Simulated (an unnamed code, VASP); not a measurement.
# AlAs in two plane-wave programs, part 2 of 3

Wanted: the spread between two codes on one cell, functional and k mesh. The cell is taken from a series of runs on this material, whose earlier steps may have relaxed, scaled, displaced or heated it; both programs get it as it stands.

VASP 6.6.1 and the unnamed code.

So far: Set-up; VASP: zone-centre phonons, PBEsol, pair 1.

## 3. The unnamed code: zone-centre phonons, PBEsol, pair 1

Level of this step: the unnamed code beside VASP: Kohn-Sham DFT, plane waves, PBEsol (unnamed code).

The unnamed code runs on its PAW soft_1 files.

The same cell, functional and mesh now go to the unnamed code, which takes its cutoff from its data sets.

input.yaml

```yaml
crystal:
  lattice:
    - [4.1874752634, 0.0, 0.0]
    - [-2.0937376317, 3.4869807268, 0.0]
    - [0.0, 0.0, 24.7]
  atoms:
    - { symbol: Al, position: [0.3311476747, 0.6622953494, 0.4116616293] }
    - { symbol: As, position: [0.6688523253, 0.3377046506, 0.3980549699] }
  periodic: [true, true, false]
kpoints:
  mp_grid: { grid: [9, 9, 1] }
hamiltonian:
  xc: pbesol
  pseudopotentials: { kind: paw, paw: { folder: soft_1 }, xc_functional: pbe }
scf:
  occupations: { method: fixed }
output:
  eigenvalues: true
phonons:
  method: dfpt
```

The run is started by

```
$ dft run input.yaml --threads 4 --pin off --max-ram 16384MiB --backend cpu --events-out ev --progress --plain --runs-dir out
```

Numbers of over 12 decimals in the logs are rounded to 6 here.

Log:

```text
zone centre: on kpoints.mp_grid the ground state, and the responses unless they are solved on pairs of k-points, stand on 25 of the mesh's 81 k-points, reduced under 2 symmetry operations, with k and −k counted as one. Each operation leaves every solved displacement unchanged or reverses it
Engine: dft, aarch64-unknown-linux-gnu
Pseudopotentials: kind: paw
Pseudopotential: Al, paw, valence charge 3, recommended cutoff 420 eV (normal), soft_1/Al.paw
Pseudopotential: As, paw, valence charge 15, recommended cutoff 420 eV (normal), soft_1/As.paw
Functional definition: PBEsol
  exchange = pbesol_x
  correlation = pbesol_c
Crystal: 2 atoms, lattice volume = 360.661 Å³
Basis set: ecut = 420 eV, 6967 PW (Γ), exchange–correlation on 60×60×360 points (8 copies of the dense FFT grid, shifted against one another)
Bands: 13, of which v1, the nominal top of the filled ones, is band 9 counted from 1 (8 counted from 0)
Symmetry: 2 space group operations
k-points: 25 of 81 (time reversal used)
Non-local potential: Al, projectors of the file, l = 0: 2, l = 1: 2, l = 2: 1
Non-local potential: As, projectors of the file, l = 0: 2, l = 1: 2, l = 2: 3, l = 3: 1
PAW form: soft (Blöchl's): semilocal exchange-correlation on the pseudo side does not see the compensation charge
PAW frozen core: Al, regenerated for the run's functional, and the local potential with it (the file was generated under x = pbe(κ = 0.804, μ = 0.219515), c = pbe(β = 0.066725))
PAW frozen core: As, regenerated for the run's functional, and the local potential with it (the file was generated under x = pbe(κ = 0.804, μ = 0.219515), c = pbe(β = 0.066725))
PAW one-centre angular grid: Al, 110 points (default); XC on 64 Gauss nodes
PAW one-centre angular grid: As, 590 points (default); XC on 64 Gauss nodes
Initial density: superposition of atomic densities (neutral atoms: chi_scale 0, normalization atom)
Initial wavefunctions: pseudopotential atomic-orbital guess
Functional: x = pbesol(κ = 0.804, μ = 0.123457), c = pbesol(β = 0.046)
SCF iter   1: F=—  HF=-5337.752917 eV  |F-HF|=—  |Δ(HF+E_count)|=         —  Δρ=1.53e-2  dr2=1.67e0  ethr=3.10e-3  ⟨swp⟩=6.3  Hψ=1978  notcnv=0  defer=43
preconditioner: auto → none  [insulator: Δε(μ)=1.640 eV  Ē_g=9.229 eV  n_scr=12 (ndim 8)  ℏωp=5.5 eV  f_vac=0.774  ε∞_Penn≈1.4]
SCF iter   2: F=—  HF=-5337.369288 eV  |F-HF|=—  |Δ(HF+E_count)|=   3.84e-1  Δρ=6.90e-3  dr2=4.83e-1  ethr=3.10e-3  ⟨swp⟩=4.6  Hψ=884  notcnv=0  defer=48
SCF iter   3: F=—  HF=-5337.303911 eV  |F-HF|=—  |Δ(HF+E_count)|=   6.54e-2  Δρ=4.04e-3  dr2=2.14e-1  ethr=2.68e-3  ⟨swp⟩=3.6  Hψ=738  notcnv=0  defer=50
SCF iter   4: F=—  HF=-5337.265964 eV  |F-HF|=—  |Δ(HF+E_count)|=   3.79e-2  Δρ=1.98e-3  dr2=2.60e-2  ethr=1.19e-3  ⟨swp⟩=2.5  Hψ=589  notcnv=0  defer=45
SCF iter   5: F=—  HF=-5337.259377 eV  |F-HF|=—  |Δ(HF+E_count)|=   6.59e-3  Δρ=5.71e-4  dr2=1.87e-3  ethr=1.44e-4  ⟨swp⟩=2.9  Hψ=552  notcnv=0  defer=50
SCF iter   6: F=—  HF=-5337.259080 eV  |F-HF|=—  |Δ(HF+E_count)|=   2.97e-4  Δρ=9.92e-5  dr2=3.85e-5  ethr=1.04e-5  ⟨swp⟩=3.2  Hψ=528  notcnv=0  defer=50
SCF iter   7: F=—  HF=-5337.259080 eV  |F-HF|=—  |Δ(HF+E_count)|=   1.61e-7  Δρ=2.12e-5  dr2=3.56e-6  ethr=2.14e-7  ⟨swp⟩=2.8  Hψ=476  notcnv=0  defer=50
SCF iter   8: F=—  HF=-5337.259080 eV  |F-HF|=—  |Δ(HF+E_count)|=   2.25e-7  Δρ=4.70e-6  dr2=1.38e-7  ethr=1.98e-8  ⟨swp⟩=3.1  Hψ=502  notcnv=0  defer=49
SCF iter   9: F=—  HF=-5337.259083 eV  |F-HF|=—  |Δ(HF+E_count)|=   3.14e-6  Δρ=5.74e-7  dr2=1.62e-9  ethr=7.65e-10  ⟨swp⟩=3.6  Hψ=701  notcnv=0  defer=48
SCF iter  10: F=—  HF=-5337.259083 eV  |F-HF|=—  |Δ(HF+E_count)|=  6.90e-10  Δρ=1.82e-7  dr2=1.38e-10  ethr=8.98e-12  ⟨swp⟩=3.1  Hψ=643  notcnv=0  defer=48
SCF iter  11: F=-5337.259083 eV  HF=-5337.259083 eV  |F-HF|=3.46e-11  |Δ(HF+E_count)|=  4.07e-10  Δρ=4.25e-8  dr2=7.34e-12  ethr=1.00e-12  ⟨swp⟩=18.6  Hψ=3246  notcnv=0
SCF 1 converged in 11 iterations: F = -5337.259083 eV  dr2 = 7.34e-12
  greatest PAW one-centre occupation: 0.999 electrons in one spin orbital (limit 2), on the As atom at site 1 (counted from 0), in its partial waves of l = 2
DFPT response loops at Γ: preconditioner auto → none (the input reference at scf.mixing.eps_inf says where Resta's filter doesn't serve); β = 0.50; Broyden in place of MSR1
SCF converged after 11 iterations
Free energy (F): -5337.259083 eV
Harris-Foulkes:  -5337.259083 eV  (|F-HF|=3.46e-11)
Internal energy: -5337.259083 eV  (E = F + TS)
E sigma→0 (E₀):  -5337.259083 eV
Fermi energy:    -5.262611 eV
--- Per-component energies (eV) ---
  E_band       = -472.210471
  E_kinetic    = 117.800887
  E_local      = -13519.323948  (includes V_loc(G=0)·N_el)
  E_nonlocal   = -381.795146
  E_hartree    = 6764.206795
  E_xc         = -105.301255
  E_vxc        = -100.311426  (∫ρ·V_xc dr)
  E_paw        = -2427.988212  (= ΣΔE_a)
  E_vpaw       = -116.994484  (= ΣTr[D̂ρ^β])
  E_aug_tail   = -0.000009  (compensation charges beyond the density's cutoff)
  E_ewald      = 4214.156235
  E_core_change = 0.985569  (= ΣΔE_core)
  E_smearing   = -0.000000  (= −TS)
  E_closure    = -0.000000  (closes the sum)
  Σ components = -5337.259083   (vs F -5337.259083, Δ=0.00e0)
--- Band table (eV; the first three rows and the last of 25) ---
  k-point 0: bands = [... 5 lower, -16.1503, -7.1983, -6.1682, -5.8925, -3.9647, -1.3347 (-1.3349°), -0.8863, -0.6199]
  k-point 1: bands = [... 5 lower, -16.0528, -7.2034, -6.7050, -6.3452, -3.2524, -1.2788 (-1.2789°), -0.6726, -0.4434]
  k-point 2: bands = [... 5 lower, -15.7799, -8.3308, -6.7210, -6.6428, -2.9565, -1.3547 (-1.3547°), -0.1258, 0.2769]
  k-point 24: bands = [... 5 lower, -15.2956, -9.8260, -7.7382, -5.9209, -2.4139, -0.5955 (-0.5955°), -0.1914, 0.6927]
  ° read free of the cell's end (the report's vacuum.weakly_bound_levels)
--- Phonons (Γ-DFPT): 6 representative perturbations + reference, on 25 of 81 k-points (Σ response iterations 22) ---
  k mesh reduced under 2 symmetry operations, with k and −k counted as one. Each operation leaves every solved displacement unchanged or reverses it
  ASR residual: 3.736e-5 → 0.000e0 eV/Å²; symmetrization residual: 1.864e-6 eV/Å²
  ASR residual per site (eV/Å²): 2.05e-5 3.74e-5
  Γ frequencies (cm⁻¹): 0.00 0.00 0.00 101.24 387.22 394.49
  non-analytic LO–TO correction: not included (Born effective charges unavailable; polar crystals: no LO–TO splitting at Γ)
```

Elapsed: 24 s, on 4 threads of Arm Neoverse V1, shared host; peak memory 0.96 GiB.

## 4. Differences

Known differences besides the potentials themselves: fixed occupations in the unnamed code, narrow Gaussian smearing in VASP; the unnamed code cuts the interaction across the vacuum, VASP repeats the sheet without a dipole correction; the data sets hold 18 valence electrons in the unnamed code (on its PAW soft_1 files) and 8 in VASP; the cutoff is 420 eV in the unnamed code and 500 eV in VASP; the unnamed code makes its cores anew for this functional, VASP keeps those of its PBE data sets. Total energies have different zeros and are not compared.

Compared:

| quantity | unnamed code | VASP | difference |
| --- | --- | --- | --- |
| optical mode 1 (cm⁻¹) | 101.2 | 99.0 | +2.29 % |
| optical mode 2 (cm⁻¹) | 387.2 | 389.9 | -0.70 % |
| optical mode 3 (cm⁻¹) | 394.5 | 397.2 | -0.67 % |

Modes are paired by rising frequency, not by their patterns, so a pair may set unlike modes beside each other; they are those without the splitting of longitudinal modes. Where the cell holds vacuum, a pressure given here is an average over it and none of the material.

## 5. VASP: zone-centre phonons, PBEsol, pair 2

Second derivatives magnify differences that forces hide, and they need a tight electronic threshold.

INCAR

```
SYSTEM = AlAs
PREC = Accurate
ENCUT = 500
EDIFF = 1E-08
NELM = 120
ISMEAR = 0
SIGMA = 0.01
LREAL = .FALSE.
ALGO = Normal
GGA = PS
NBANDS = 10
LORBIT = 11
LWAVE = .FALSE.
LCHARG = .FALSE.
ISIF = 2
IBRION = 8
LASPH = .TRUE.
GGA_COMPAT = .FALSE.
EFERMI = MIDGAP
NELMDL = -8
KPAR = 2
```

POSCAR

```
AlAs
1.0
    4.0264185226      0.0000000000      0.0000000000
   -2.0132092613      3.6264599560      0.0000000000
    0.0000000000      0.0000000000     24.7000000000
Al As
1 1
Direct
    0.3353237259      0.6706474518      0.4116617129
    0.6646762741      0.3293525482      0.3980548863
```

KPOINTS

```
Automatic mesh
0
Gamma
9 9 1
0 0 0
```

PAW data sets: Al and As (PBE family, release 64).

The run is started by

```
$ mpirun -np 2 vasp_std
```

Log:

```text
[banner, memory and clock lines left out]
running    2 mpi-ranks, on    1 nodes
[...]
[... a notice as in an earlier step ...]

 LDA part: xc-table for (Slater+PW92), standard interpolation
 POSCAR, INCAR and KPOINTS ok, starting setup
[...]
entering main loop
       N       E                     dE             d eps       ncg     rms          rms(c)
DAV:   1     0.424414564232E+02    0.42441E+02   -0.20776E+03   500   0.468E+02
DAV:   2    -0.431073093825E+01   -0.46752E+02   -0.42321E+02   742   0.748E+01
DAV:   3    -0.922504997175E+01   -0.49143E+01   -0.49061E+01   644   0.320E+01
DAV:   4    -0.937386482444E+01   -0.14881E+00   -0.14879E+00   838   0.681E+00
[...]
DAV:  26    -0.887574200166E+01   -0.39586E-07    0.20889E-11   782   0.553E-05    0.209E-05
DAV:  27    -0.887574204659E+01   -0.44930E-07   -0.53062E-10   588   0.699E-05    0.122E-05
DAV:  28    -0.887574205218E+01   -0.55994E-08    0.23793E-10   768   0.230E-05
   1 F= -.88757421E+01 E0= -.88757421E+01  d E =0.000000E+00
[...]
RMM:  12    -0.462781610914E-01   -0.18315E-07   -0.47035E-09  1013   0.701E-05    0.640E-06
RMM:  13    -0.462781243843E-01    0.36707E-07   -0.73239E-09  1048   0.512E-05    0.483E-06
RMM:  14    -0.462781288877E-01   -0.45034E-08   -0.13948E-08  1035   0.489E-05    0.144E-06
 first order change of Fermi-energy  -0.79923E-03
 force on displaced ion       2 direction 2 :   0.000 -11.132  -0.095
 Linear response progress:
  Degree of freedom:   6/  6
       N       E                     dE             d eps       ncg     rms          rms(c)
RMM:   1    -0.629124806469E-01   -0.62912E-01    0.80251E-02   999   0.108E+00
RMM:   2    -0.630343898035E-01   -0.12191E-03   -0.74024E-04   823   0.170E-01    0.458E-02
RMM:   3    -0.630666768727E-01   -0.32287E-04   -0.12988E-04   966   0.490E-02    0.243E-02
RMM:   4    -0.631354737977E-01   -0.68797E-04   -0.50134E-05   974   0.274E-02    0.830E-03
[...]
RMM:  14    -0.631224181448E-01   -0.42297E-07   -0.28026E-09  1046   0.580E-05    0.723E-06
RMM:  15    -0.631224454563E-01   -0.27312E-07   -0.29936E-09  1062   0.781E-05    0.619E-06
RMM:  16    -0.631224525964E-01   -0.71400E-08   -0.24321E-09  1042   0.437E-05    0.286E-06
 first order change of Fermi-energy  -0.48183E+00
 force on displaced ion       2 direction 3 :  -0.000  -0.093  -0.715
 Linear response finished
```

Parts of OUTCAR (step 5):

```text
  Total       -0.5422291     -1.7888623      0.0002023      0.0000000      0.0012144      0.0000000
  in kB       -2.4087661     -7.9467351      0.0008985      0.0000000      0.0053949      0.0000000
  external PRESSURE =      -3.4515342 kB  Pullay stress =       0.0000000 kB

 POSITION                                       TOTAL-FORCE (eV/Angst)
 -----------------------------------------------------------------------------------
     -0.00000      2.43208     10.16804         0.000000      0.003708      0.008272
      2.01321      1.19438      9.83196         0.000000     -0.003708     -0.008272
 -----------------------------------------------------------------------------------
    total drift:                               -0.000000      0.000013     -0.000045

[... 1 part as in an earlier step ...]

[... 1 further part left out ...]
```

## 6. The unnamed code: zone-centre phonons, PBEsol, pair 2

The same cell, functional and mesh now go to the unnamed code, which takes its cutoff from its data sets.

The cell is taken from a series of runs on this material, whose earlier steps may have relaxed, scaled, displaced or heated it; both programs get it as it stands.

input.yaml, the sections that differ from step 3:

```yaml
crystal:
  lattice:
    - [4.0264185226, 0.0, 0.0]
    - [-2.0132092613, 3.626459956, 0.0]
    - [0.0, 0.0, 24.7]
  atoms:
    - { symbol: Al, position: [0.3353237259, 0.6706474518, 0.4116617129] }
    - { symbol: As, position: [0.6646762741, 0.3293525482, 0.3980548863] }
  periodic: [true, true, false]
# kpoints, hamiltonian, scf, output, phonons: as in step 3
```

The run is started by

```
$ dft run input.yaml --threads 4 --pin off --max-ram 16384MiB --backend cpu --events-out ev --progress --plain --runs-dir out
```

Log:

```text
[...]
Crystal: 2 atoms, lattice volume = 360.661 Å³
Basis set: ecut = 420 eV, 6989 PW (Γ), exchange–correlation on 60×60×360 points (8 copies of the dense FFT grid, shifted against one another)
Bands: 13, of which v1, the nominal top of the filled ones, is band 9 counted from 1 (8 counted from 0)
Symmetry: 2 space group operations
k-points: 25 of 81 (time reversal used)
[...]
k-point 2: bands = [... 5 lower, -15.8144, -8.5614, -6.6814, -6.3451, -2.5442, -1.4057 (-1.4056°), -0.3181, 0.0776]
  k-point 24: bands = [... 5 lower, -15.2315, -9.8115, -7.8150, -5.8436, -2.4110, -1.0533, -0.6791, 0.6433]
  ° read free of the cell's end (the report's vacuum.weakly_bound_levels)
[...]
ASR residual: 3.171e-5 → 0.000e0 eV/Å²; symmetrization residual: 2.111e-6 eV/Å²
  ASR residual per site (eV/Å²): 1.62e-5 3.17e-5
  Γ frequencies (cm⁻¹): 0.00 0.00 0.00 101.21 387.89 393.88
[...]
[key lines of the parts left out:]
SCF converged after 11 iterations
Free energy (F): -5337.258620 eV
Fermi energy:    -5.262514 eV
```

Wall time 21 s (4 threads of Arm Neoverse V1, shared host); peak memory 0.96 GiB.

## 7. Side by side

What differs besides the data sets and the points named for the pairs above, as far as they apply: the data sets hold 18 valence electrons in the unnamed code (on its PAW soft_1 files) and 8 in VASP. Total energies have different zeros and are not compared.

Compared:

```csv
quantity,unnamed code,VASP,difference
optical mode 1 (cm⁻¹),101.2,99.0,+2.28 %
optical mode 2 (cm⁻¹),387.9,390.6,-0.70 %
optical mode 3 (cm⁻¹),393.9,396.5,-0.67 %
```

Modes are paired by rising frequency, not by their patterns, so a pair may set unlike modes beside each other; they are those without the splitting of longitudinal modes. Where the cell holds vacuum, a pressure given here is an average over it and none of the material.

[end of part 2 of 3]

[Lines on the potential files, build, host, timing and source positions are cut from VASP's logs without a mark.]

[Logs are printed without paths, hosts, clocks, repeated set-up lines and the standing remarks that a program may print on its own settings, such as how far it seeks lower states.]

[Hosts, paths, dates, database ids (printed as entryN), source tags and the programs' standing remarks are cut or masked in the printed files.]

[VASP runs that did not converge can be left out without a line of their own.]
